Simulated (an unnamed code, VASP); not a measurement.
**HfC: VASP beside the unnamed code**

Aim: how closely do two programs agree when they are given the same cell, functional and k mesh? The cell is generated by rule, not measured, and may not be a known phase. The cell is taken from a series of runs on this material, whose earlier steps may have relaxed, scaled, displaced or heated it; both programs get it as it stands.

Method: plane waves, with VASP 6.6.1 beside it; PBEsol, in the unnamed code.

The structure was built from a prototype and need not be the compound's stable phase.

### 1. The starting structure

The structure is cubic, space group Pm-3m (No. 221). Conventional cell: a = 2.869 Å, b = 2.869 Å, c = 2.869 Å, α = 90.00°, β = 90.00°, γ = 90.00°. Nearest to Hf lie 8 C at 2.48 Å. Nearest to C lie 8 Hf at 2.48 Å. Farther neighbours are not listed.

### 2. The unnamed code: single point, PBEsol, pair 1

The unnamed code runs on its default PAW (the set named soft_2) files.

A single point takes one fixed geometry, so differences don't come from the geometry; what else differs is listed under the comparison.

The input, input.yaml:

```yaml
crystal:
  lattice:
    - [-2.8687710495, 0.0, 0.0]
    - [0.0, -2.8687710495, -2.8687710495]
    - [0.0, -2.8687710495, 2.8687710495]
  atoms:
    - { symbol: Hf, position: [1.0, 0.5, 0.5] }
    - { symbol: Hf, position: [1.0, 0.0, 0.0] }
    - { symbol: C, position: [0.5, 0.0, 0.5] }
    - { symbol: C, position: [0.5, 0.5, 0.0] }
kpoints:
  mp_grid: { grid: [14, 10, 10] }
hamiltonian:
  xc: pbesol
scf:
  occupations: { method: methfessel_paxton, width: 0.2 }
output:
  forces: true
  stress: true
  eigenvalues: true
```

Run with:

```console
$ dft run input.yaml --threads 4 --pin off --max-ram 7168MiB --backend cpu --events-out ev --progress --plain --runs-dir out
```

Numbers of over 12 decimals in the logs are rounded to 6 here.

The program printed:

```text
Engine: dft, aarch64-unknown-linux-gnu
Pseudopotentials: kind: paw
Pseudopotential: Hf, paw, valence charge 26, recommended cutoff 420 eV (normal), Hf.paw
Pseudopotential: C, paw, valence charge 4, recommended cutoff 420 eV (normal), C.paw
Functional definition: PBEsol
  exchange = pbesol_x
  correlation = pbesol_c
Crystal: 4 atoms, lattice volume = 47.219 Å³
Basis set: ecut = 420 eV, 929 PW (Γ), exchange–correlation on 40×60×60 points (8 copies of the dense FFT grid, shifted against one another)
Bands: 36, of which v1, the nominal top of the filled ones, is band 30 counted from 1 (29 counted from 0)
Symmetry: 32 space group operations
Space group: Pm-3m (ITA 221), of the structure as read, at distance tolerance 3.6e-5 Å
k-points: 168 of 1400
Non-local potential: Hf, projectors of the file, l = 0: 3, l = 1: 2, l = 2: 2, l = 3: 3
Non-local potential: C, projectors of the file, l = 0: 2, l = 1: 2, l = 2: 1
PAW form: soft (Blöchl's): semilocal exchange-correlation on the pseudo side does not see the compensation charge
PAW frozen core: Hf, regenerated for the run's functional, and the local potential with it (the file was generated under x = pbe(κ = 0.804, μ = 0.219515), c = pbe(β = 0.066725))
PAW frozen core: C, regenerated for the run's functional, and the local potential with it (the file was generated under x = pbe(κ = 0.804, μ = 0.219515), c = pbe(β = 0.066725))
PAW one-centre angular grid: Hf, 590 points (default); XC on 64 Gauss nodes
PAW one-centre angular grid: C, 110 points (default); XC on 64 Gauss nodes
Initial density: superposition of atomic densities (neutral atoms: chi_scale 0, normalization atom), corrected by the library's trained network
Initial wavefunctions: pseudopotential atomic-orbital guess
Functional: x = pbesol(κ = 0.804, μ = 0.123457), c = pbesol(β = 0.046)
SCF iter   1: F=—  HF=-31688.082698 eV  |F-HF|=—  |Δ(HF+E_count)|=         —  Δρ=1.76e-2  dr2=2.14e-1  ethr=1.77e-3  ⟨swp⟩=4.1  Hψ=18503  notcnv=0  defer=2
preconditioner: auto → Kerker (q_TF=auto, 2.839 Å⁻¹)  [metal: Δε(μ)=0.007 eV  Ē_g=16.919 eV  σ=0.200 eV  W_gap=0.03  n_scr=18 (ndim 8)  ℏωp=40.4 eV  f_vac=0.000  D(μ)=4.54/eV (n_scr^D=62)]
SCF iter   2: F=—  HF=-31688.046279 eV  |F-HF|=—  |Δ(HF+E_count)|=   3.64e-2  S|Δr|=    0.00e0  Δρ=2.87e-3  dr2=2.58e-3  ethr=3.57e-4  ⟨swp⟩=1.1  Hψ=7425  notcnv=0  defer=2
SCF iter   3: F=—  HF=-31688.046446 eV  |F-HF|=—  |Δ(HF+E_count)|=   1.66e-4  S|Δr|=    0.00e0  Δρ=1.44e-3  dr2=4.71e-4  ethr=4.31e-6  ⟨swp⟩=2.0  Hψ=9583  notcnv=0  defer=3
SCF iter   4: F=—  HF=-31688.046566 eV  |F-HF|=—  |Δ(HF+E_count)|=   1.21e-4  S|Δr|=    0.00e0  Δρ=9.21e-4  dr2=1.56e-4  ethr=7.85e-7  ⟨swp⟩=2.0  Hψ=10921  notcnv=0  defer=3
SCF iter   5: F=—  HF=-31688.046661 eV  |F-HF|=—  |Δ(HF+E_count)|=   9.48e-5  S|Δr|=    0.00e0  Δρ=1.87e-4  dr2=8.70e-6  ethr=2.60e-7  ⟨swp⟩=2.0  Hψ=9977  notcnv=0  defer=3
SCF iter   6: F=—  HF=-31688.046653 eV  |F-HF|=—  |Δ(HF+E_count)|=   8.67e-6  S|Δr|=    0.00e0  Δρ=2.54e-5  dr2=2.44e-7  ethr=1.45e-8  ⟨swp⟩=1.2  Hψ=6333  notcnv=0  defer=3
SCF iter   7: F=-31688.046653 eV  HF=-31688.046653 eV  |F-HF|=4.18e-8  |Δ(HF+E_count)|=   6.59e-8  S|Δr|=    0.00e0  Δρ=6.24e-6  dr2=2.10e-8  ethr=1.67e-10  ⟨swp⟩=6.9  Hψ=24428  notcnv=0
SCF 1 converged in 7 iterations: F = -31688.046653 eV  dr2 = 2.10e-8
  greatest PAW one-centre occupation: 0.998 electrons in one spin orbital (limit 2), on the Hf atom at site 1 (counted from 0), in its partial waves of l = 3
SCF converged after 7 iterations
Stability not checked: this state was not tested for a lower state beside it, because cold or Methfessel-Paxton smearing, or corrected tetrahedra, fill the levels in a way that the test cannot read (fill_not_monotonic; see scf.lower_state_search)
Free energy (F): -31688.046653 eV
Harris-Foulkes:  -31688.046653 eV  (|F-HF|=4.18e-8)
Internal energy: -31688.043273 eV  (E = F + TS)
E sigma→0 (E₀):  -31688.045808 eV
Entropy (-TS):   -0.003380 eV (-0.845 meV/atom)
Fermi energy:    21.768228 eV
--- Per-component energies (eV) ---
  E_band       = 307.531588
  E_kinetic    = 1027.078011
  E_local      = -9740.805025  (includes V_loc(G=0)·N_el)
  E_nonlocal   = -2422.768263
  E_hartree    = 4636.345415
  E_xc         = -693.318129
  E_vxc        = -654.095329  (∫ρ·V_xc dr)
  E_paw        = -13804.629822  (= ΣΔE_a)
  E_vpaw       = 2825.438289  (= ΣTr[D̂ρ^β])
  E_aug_tail   = 0.000009  (compensation charges beyond the density's cutoff)
  E_ewald      = -10692.489852
  E_core_change = 2.544384  (= ΣΔE_core)
  E_smearing   = -0.003380  (= −TS)
  E_closure    = 0.000000  (closes the sum)
  Σ components = -31688.046653   (vs F -31688.046653, Δ=0.00e0)
--- Forces (eV/Å), atoms counted from 1 ---
  atom   1  Hf     0.00000000    -0.00000000    -0.00000000
  atom   2  Hf    -0.00000000    -0.00000000    -0.00000000
  atom   3  C      0.00000000     0.00000000    -0.00000000
  atom   4  C     -0.00000000    -0.00000000     0.00000000
  max |Σ_I F_I| component: 2.19e-29 eV/Å
--- Stress (GPa, compression-positive) ---
       -0.141526       0.000000      -0.000000
        0.000000      -0.034990       0.000000
       -0.000000      -0.000000      -0.034990
  P = ⅓ Tr σ = -0.0705 GPa (-0.705 kbar)
--- Band table (eV; the first three rows and the last of 168) ---
  k-point 0: bands = [... 26 lower, 19.7390, 19.7391, 20.5641, 22.9471, 22.9484, 22.9484, 23.8344, 24.9514, ... 2 higher]
  k-point 1: bands = [... 26 lower, 19.7247, 19.7607, 21.0135, 22.6121, 22.8089, 23.0775, 23.3391, 25.0119, ... 2 higher]
  k-point 2: bands = [... 26 lower, 19.6844, 19.7237, 21.6657, 21.9595, 22.4874, 22.6875, 23.4562, 25.1905, ... 2 higher]
  k-point 167: bands = [... 26 lower, 19.1747, 19.1747, 20.5633, 20.5633, 23.8360, 23.8360, 24.9507, 24.9507, ... 2 higher]
```

The job ended after 3.2 s (4 threads of Arm Neoverse V2, shared host; peak memory 0.49 GiB).

The run ends at a pressure of -0.07 GPa.

### 3. VASP: single point, PBEsol, pair 1

The same cell, functional, mesh and smearing now go to VASP, with its own data sets.

Lines of VASP's logs that name or quote its potential files are left out.

The input, INCAR:

```
SYSTEM = HfC
PREC = Accurate
ENCUT = 600
EDIFF = 1E-06
NELM = 120
ISMEAR = 1
SIGMA = 0.2
LREAL = .FALSE.
ALGO = Normal
GGA = PS
NBANDS = 20
LASPH = .TRUE.
LORBIT = 11
LWAVE = .FALSE.
LCHARG = .FALSE.
ISIF = 2
GGA_COMPAT = .FALSE.
KPAR = 2
```

The input, POSCAR:

```
HfC
1.0
   -2.8687710495      0.0000000000      0.0000000000
    0.0000000000     -2.8687710495     -2.8687710495
    0.0000000000     -2.8687710495      2.8687710495
Hf C
2 2
Direct
    0.0000000000      0.5000000000      0.5000000000
    0.0000000000      0.0000000000      0.0000000000
    0.5000000000      0.0000000000      0.5000000000
    0.5000000000      0.5000000000      0.0000000000
```

The input, KPOINTS:

```
Automatic mesh
0
Gamma
14 10 10
0 0 0
```

The projector-augmented-wave data sets are Hf_pv and C (PBE family, release 64).

Run with:

```console
$ mpirun -np 2 vasp_std
```

The program printed:

```text
[banner, memory and clock lines left out]
running    2 mpi-ranks, on    1 nodes
 distrk:  each k-point on    1 cores,    2 groups
 distr:  one band on    1 cores,    1 groups

 POSCAR found type information on POSCAR HfC
 POSCAR found :  2 types and       4 ions
|                                                                             |
|               ----> ADVICE to this user running VASP <----                  |
|                                                                             |
|     You enforced a specific xc type in the INCAR file but a different       |
|     [... a line on the potential file left out ...]
|     I HOPE YOU KNOW WHAT YOU ARE DOING!                                     |
|                                                                             |

 LDA part: xc-table for (Slater+PW92), standard interpolation
 POSCAR, INCAR and KPOINTS ok, starting setup
 FFT: planning ... GRIDC
 FFT: planning ... GRID_SOFT
 FFT: planning ... GRID
 WAVECAR not read
 entering main loop
       N       E                     dE             d eps       ncg     rms          rms(c)
DAV:   1     0.957845372572E+02    0.95785E+02   -0.16652E+04  6720   0.153E+03
DAV:   2    -0.386945541938E+02   -0.13448E+03   -0.12931E+03  8472   0.325E+02
DAV:   3    -0.448011071120E+02   -0.61066E+01   -0.59428E+01  8644   0.475E+01
DAV:   4    -0.448737281155E+02   -0.72621E-01   -0.72380E-01  8468   0.523E+00
DAV:   5    -0.448746801433E+02   -0.95203E-03   -0.95159E-03  8472   0.515E-01    0.668E+01
DAV:   6    -0.398803252337E+02    0.49944E+01   -0.55052E+01  7436   0.251E+01    0.538E+01
DAV:   7    -0.392289746787E+02    0.65135E+00   -0.83906E+00  7352   0.103E+01    0.330E+01
DAV:   8    -0.390862651394E+02    0.14271E+00   -0.10682E+00  8140   0.480E+00    0.789E+00
DAV:   9    -0.390645694882E+02    0.21696E-01   -0.96379E-02  7972   0.161E+00    0.225E+00
DAV:  10    -0.390645724360E+02   -0.29478E-05   -0.43568E-03  8012   0.458E-01    0.808E-01
DAV:  11    -0.390642890065E+02    0.28343E-03   -0.11883E-03  7940   0.177E-01    0.621E-02
DAV:  12    -0.390642933262E+02   -0.43197E-05   -0.47749E-05  7988   0.476E-02    0.698E-02
DAV:  13    -0.390642929021E+02    0.42410E-06   -0.65079E-06  7620   0.108E-02
   1 F= -.39064293E+02 E0= -.39063265E+02  d E =-.308285E-02
```

Parts of OUTCAR (step 3):

```text
ion  position               nearest neighbor table
   1  0.000  0.500  0.500-   3 2.48   4 2.48   4 2.48   3 2.48   3 2.48   4 2.48   4 2.48   3 2.48
                             2 2.87   2 2.87   2 2.87   2 2.87
   2  0.000  0.000  0.000-   3 2.48   4 2.48   3 2.48   4 2.48   3 2.48   4 2.48   3 2.48   4 2.48
                             1 2.87   1 2.87   1 2.87   1 2.87
   3  0.500  0.000  0.500-   1 2.48   2 2.48   2 2.48   1 2.48   1 2.48   2 2.48   2 2.48   1 2.48

  LATTYP: Found a simple tetragonal cell.
 ALAT       =     4.0570549255
 C/A-ratio  =     0.7071067812

 Subroutine GETGRP returns: Found 16 space group operations
 (whereof 16 operations were pure point group operations)

The static configuration has the point symmetry D_4h.

 Found    168 irreducible k-points:

   k-points           NKPTS =    168   k-points in BZ     NKDIM =    168   number of bands    NBANDS=     20

   dimension x,y,z NGX =    24 NGY =   32 NGZ =   32
   dimension x,y,z NGXF=    48 NGYF=   64 NGZF=   64

   ENCUT  =  600.0 eV  44.10 Ry    6.64 a.u.   5.73  8.10  8.10*2*pi/ulx,y,z

   NELECT =      28.0000    total number of electrons

 k-points in reciprocal lattice and weights: Automatic mesh
   0.00000000  0.00000000  0.00000000       0.001
   0.07142857  0.00000000  0.00000000       0.001
   0.14285714  0.00000000  0.00000000       0.001
   0.21428571  0.00000000  0.00000000       0.001
   0.28571429  0.00000000  0.00000000       0.001
   0.35714286  0.00000000  0.00000000       0.001
   0.42857143  0.00000000  0.00000000       0.001
   0.50000000  0.00000000  0.00000000       0.001
   0.00000000  0.10000000  0.00000000       0.003
[...]
0.42857143  0.50000000  0.50000000       0.001
   0.50000000  0.50000000  0.50000000       0.001

 average (electrostatic) potential at core
       1 -34.7582       2 -34.7582       3 -47.4034       4 -47.4034

 E-fermi :   6.7007

 k-point     1 :       0.0000    0.0000    0.0000
  band No.  band energies     occupation
    ...
      9       4.0917      2.00000
     10       4.0917      2.00000
     11       4.6828      2.00000
     12       4.6831      2.00000
     13       5.5034      2.00000
     14       7.8627     -0.00000
     15       7.8641     -0.00000
     16       7.8641     -0.00000
     17       8.7397     -0.00000
     18       9.9028     -0.00000
    ...

 k-point     2 :       0.0714    0.0000    0.0000
  band No.  band energies     occupation
    ...
      9       3.8576      2.00000
     10       3.8576      2.00000
     11       4.6250      2.00000
     12       4.7337      2.00000
     13       5.7781      2.00000
     14       7.7206     -0.00000
     15       7.7206     -0.00000
     16       7.7990     -0.00000
     17       8.0655     -0.00000
     18      10.1790     -0.00000
    ...

 k-point     3 :       0.1429    0.0000    0.0000
  band No.  band energies     occupation
    ...
     10       3.2858      2.00000
     11       4.2615      2.00000
     12       4.8799      2.00000
     13       6.5855      1.81794
     14       6.7624      0.50415
     15       7.3461     -0.00005
     16       7.3461     -0.00005
     17       7.9580     -0.00000
     18      10.8842      0.00000
     19      10.8842      0.00000
    ...

  Total       -0.4240803     -0.3912711     -0.3912711      0.0000000      0.0000000     -0.0000000
  in kB      -14.3893439    -13.2761064    -13.2761064      0.0000000      0.0000000     -0.0000000
  external PRESSURE =     -13.6471855 kB  Pullay stress =       0.0000000 kB

  energy-cutoff  :      600.00
  volume of cell :       47.22
      direct lattice vectors                 reciprocal lattice vectors
    -2.868771049  0.000000000  0.000000000    -0.348581320  0.000000000  0.000000000
     0.000000000 -2.868771049 -2.868771049     0.000000000 -0.174290660 -0.174290660
     0.000000000 -2.868771049  2.868771049     0.000000000 -0.174290660  0.174290660

 POSITION                                       TOTAL-FORCE (eV/Angst)
 -----------------------------------------------------------------------------------
      0.00000     -2.86877      0.00000        -0.000000      0.000000      0.000000
      0.00000      0.00000      0.00000        -0.000000     -0.000000      0.000000
     -1.43439     -1.43439      1.43439         0.000000      0.000000      0.000000
     -1.43439     -1.43439     -1.43439         0.000000     -0.000000     -0.000000
 -----------------------------------------------------------------------------------
    total drift:                               -0.000000      0.000000     -0.000000

  FREE ENERGIE OF THE ION-ELECTRON SYSTEM (eV)
  ---------------------------------------------------
  free  energy   TOTEN  =       -39.0642929021 eV

  energy  without entropy=      -39.0612100486  energy(sigma->0) =      -39.06326528

 total charge
# of ion       s       p       d       tot
------------------------------------------
    1        0.343   6.511   1.780   8.635
    2        0.343   6.511   1.780   8.635
    3        0.871   1.416   0.000   2.288
    4        0.871   1.416   0.000   2.288
--------------------------------------------------
tot          2.429  15.855   3.561  21.844

[... 3 further parts left out ...]
```

Harder data sets than Hf_pv exist (the GW ones), and pressures, volumes and forces can shift noticeably with them.

### 4. Side by side

Known differences besides the potentials themselves: the data sets hold 60 valence electrons in the unnamed code (on its default PAW (the set named soft_2) files) and 28 in VASP; the cutoff is 420 eV in the unnamed code and 600 eV in VASP; the unnamed code makes its cores anew for this functional, VASP keeps those of its PBE data sets. Total energies have different zeros and are not compared.

Compared:

| quantity | unnamed code | VASP | difference |
| --- | --- | --- | --- |
| pressure (GPa) | -0.07 | -1.36 | +1.29 |

### 5. What the set-up changes

Further runs change the set-up of one program: the unnamed code's method, potentials or start, or VASP's data sets, cutoff or form of LDA. The table gives that difference for each run.

| run | pressure (GPa) |
| --- | --- |
| as above | 1.3 |
| VASP with the data sets Hf_sv and C | 0.96 |

### 6. VASP: single point, PBEsol, pair 2

A single point takes one fixed geometry, so differences don't come from the geometry; what else differs is listed under the comparison.

INCAR is that of step 3.

POSCAR, as its differences from that of step 3:

```diff
@@ -10,3 +10,3 @@
     0.0000000000      0.0000000000      0.0000000000
-    0.5000000000      0.0000000000      0.5000000000
-    0.5000000000      0.5000000000      0.0000000000
+    0.5139432528      0.0000000000      0.5000000000
+    0.4860567472      0.5000000000      0.0000000000
```

KPOINTS is that of step 3.

Run with:

```console
$ mpirun -np 2 vasp_std
```

The program printed:

```text
[banner, memory and clock lines left out]
running    2 mpi-ranks, on    1 nodes
[...]
[... a notice as in an earlier step ...]

 LDA part: xc-table for (Slater+PW92), standard interpolation
 POSCAR, INCAR and KPOINTS ok, starting setup
[...]
entering main loop
       N       E                     dE             d eps       ncg     rms          rms(c)
DAV:   1     0.958326482134E+02    0.95833E+02   -0.16652E+04  6720   0.153E+03
DAV:   2    -0.387651861566E+02   -0.13460E+03   -0.12949E+03  8520   0.325E+02
DAV:   3    -0.448160100240E+02   -0.60508E+01   -0.58945E+01  8576   0.474E+01
DAV:   4    -0.448903712307E+02   -0.74361E-01   -0.74182E-01  8512   0.532E+00
[...]
DAV:  11    -0.390741580654E+02    0.32637E-03   -0.14747E-03  7924   0.188E-01    0.603E-02
DAV:  12    -0.390741628870E+02   -0.48216E-05   -0.54447E-05  7960   0.509E-02    0.700E-02
DAV:  13    -0.390741624538E+02    0.43325E-06   -0.75120E-06  7728   0.112E-02
   1 F= -.39074162E+02 E0= -.39073005E+02  d E =-.347358E-02
```

Parts of OUTCAR (step 6):

```text
  Total       -0.4913552     -0.2941785     -0.2941785      0.0000000      0.0000000      0.0000000
  in kB      -16.6720291     -9.9816843     -9.9816843      0.0000000      0.0000000      0.0000000
  external PRESSURE =     -12.2117992 kB  Pullay stress =       0.0000000 kB

 POSITION                                       TOTAL-FORCE (eV/Angst)
 -----------------------------------------------------------------------------------
      0.00000     -2.86877      0.00000         0.000000      0.000000      0.000000
      0.00000      0.00000      0.00000         0.000000      0.000000      0.000000
     -1.47439     -1.43439      1.43439        -0.250566      0.000000      0.000000
     -1.39439     -1.43439     -1.43439         0.250566     -0.000000     -0.000000
 -----------------------------------------------------------------------------------
    total drift:                               -0.000000      0.000000      0.000000

  FREE ENERGIE OF THE ION-ELECTRON SYSTEM (eV)
  ---------------------------------------------------
  free  energy   TOTEN  =       -39.0741624538 eV

  energy  without entropy=      -39.0706888786  energy(sigma->0) =      -39.07300460

[... 2 parts as in an earlier step ...]

[... 1 further part left out ...]
[key lines of the parts left out:]
E-fermi :   6.6910
```

The run ends at a pressure of -1.22 GPa, with forces up to 0.25 eV/Å.

### 7. The unnamed code: single point, PBEsol, pair 2

The same cell, functional, mesh and smearing now go to the unnamed code, which takes its cutoff from its data sets.

The cell is taken from a series of runs on this material, whose earlier steps may have relaxed, scaled, displaced or heated it; both programs get it as it stands.

input.yaml, the sections that differ from step 2:

```yaml
crystal:
  lattice:
    - [-2.8687710495, 0.0, 0.0]
    - [0.0, -2.8687710495, -2.8687710495]
    - [0.0, -2.8687710495, 2.8687710495]
  atoms:
    - { symbol: Hf, position: [1.0, 0.5, 0.5] }
    - { symbol: Hf, position: [1.0, 0.0, 0.0] }
    - { symbol: C, position: [0.5139432528, 0.0, 0.5] }
    - { symbol: C, position: [0.4860567472, 0.5, 0.0] }
# kpoints, hamiltonian, scf, output: as in step 2
```

Run with:

```console
$ dft run input.yaml --threads 4 --pin off --max-ram 7168MiB --backend cpu --events-out ev --progress --plain --runs-dir out
```

The program printed:

```text
[...]
Crystal: 4 atoms, lattice volume = 47.219 Å³
Basis set: ecut = 420 eV, 929 PW (Γ), exchange–correlation on 40×60×60 points (8 copies of the dense FFT grid, shifted against one another)
Bands: 36, of which v1, the nominal top of the filled ones, is band 30 counted from 1 (29 counted from 0)
Symmetry: 16 space group operations
[...]
k-points: 168 of 1400
[...]
k-point 0: bands = [... 26 lower, 19.7177, 19.7405, 20.5600, 22.9191, 22.9191, 22.9502, 23.8612, 24.9843, ... 2 higher]
  k-point 1: bands = [... 26 lower, 19.7257, 19.7394, 21.0097, 22.5888, 22.8135, 23.0491, 23.3687, 25.0444, ... 2 higher]
  k-point 2: bands = [... 26 lower, 19.6843, 19.7035, 21.6609, 21.9464, 22.4944, 22.7121, 23.4299, 25.2222, ... 2 higher]
  k-point 167: bands = [... 26 lower, 19.1759, 19.1759, 20.5437, 20.5437, 23.8594, 23.8594, 24.9498, 24.9498, ... 2 higher]
[key lines of the parts left out:]
SCF converged after 7 iterations
Free energy (F): -31688.056509 eV
Fermi energy:    21.758092 eV
P = ⅓ Tr σ = 0.0728 GPa (0.728 kbar)
```

It took 3.3 s on 4 threads of Arm Neoverse V2, shared host; peak memory 0.49 GiB.

The run ends at a pressure of 0.07 GPa, with forces up to 0.25 eV/Å.

[end of part 1 of 2]

[Lines on the potential files, build, host, timing and source positions are cut from VASP's logs without a mark.]

[Logs are printed without paths, hosts, clocks, repeated set-up lines and the standing remarks that a program may print on its own settings, such as how far it seeks lower states.]

[Hosts, paths, dates, database ids (printed as entryN), source tags and the programs' standing remarks are cut or masked in the printed files.]

[VASP runs that did not converge can be left out without a line of their own.]
